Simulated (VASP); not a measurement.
Write the native input for VASP 6.6.1 that does the following.

```yaml
Task: electric field gradients
Functional: PBEsol
Potentials_or_basis: VASP PAW PBE potentials, release 64 (In_d, Bi_d)
Cutoff: 520 eV
k_mesh: 8 × 8 × 11
Occupations: fermi-dirac, width 0.05 eV
Spin: no spin polarisation
Dipole_correction: no
Further_INCAR_settings: ALGO = Normal; EDIFF = 1e-08; NBANDS = 28
```

The structure of In2Bi lies in POSCAR:

```
In2Bi
1.0
    4.7962417089      0.0000000000      0.0000000000
   -2.3981208545      4.1536671626      0.0000000000
    0.0000000000      0.0000000000      2.9445022680
In Bi
2 1
Direct
    0.6666666667      0.3333333333      0.5000000000
    0.3333333333      0.6666666667      0.5000000000
    0.0000000000      0.0000000000      0.0000000000
```

These files were run (other wordings do the same):

INCAR

```
SYSTEM = In2Bi
  ALGO = Normal
  EDIFF = 1E-8
  ENCUT = 520
  GGA = PS
  ISIF = 2
  ISMEAR = -1
  LASPH = .True.
  LCHARG = .False.
  LEFG = .True.
  LREAL = .False.
  LWAVE = .False.
  NBANDS = 28
  NELM = 100
  PREC = Accurate
  SIGMA = 0.05
```

KPOINTS

```
k-points
0
Gamma
  8 8 11
  0 0 0
```

Potentials or basis: VASP PAW PBE potentials, release 64 (In_d, Bi_d).

Command:

```console
$ cat potpaw_PBE.64/In_d/POTCAR potpaw_PBE.64/Bi_d/POTCAR > POTCAR
$ mpirun -np 1 vasp_std > vasp.out
```

It gave:

- Pressure: 38.1 GPa
- Band gap on the k mesh: zero (an odd number of electrons rules out a gap without spin polarisation)
- Largest electric field gradient by atom: In +28.1; Bi -36.3 V/Å²

Caveat: the cell stands under pressure; without QUAD_EFG the Cq values of the log hold for a quadrupole moment of 1 mb, not for the nuclei; the PAW data sets were made with another functional, which shifts forces and pressure a little; spin-orbit coupling is left out, which moves the levels of the heavy elements.

Wall time 40 s on 1 thread of Intel(R) Xeon(R) 6975P-C (Granite Rapids), on a shared host, peak memory 0.23 GiB.
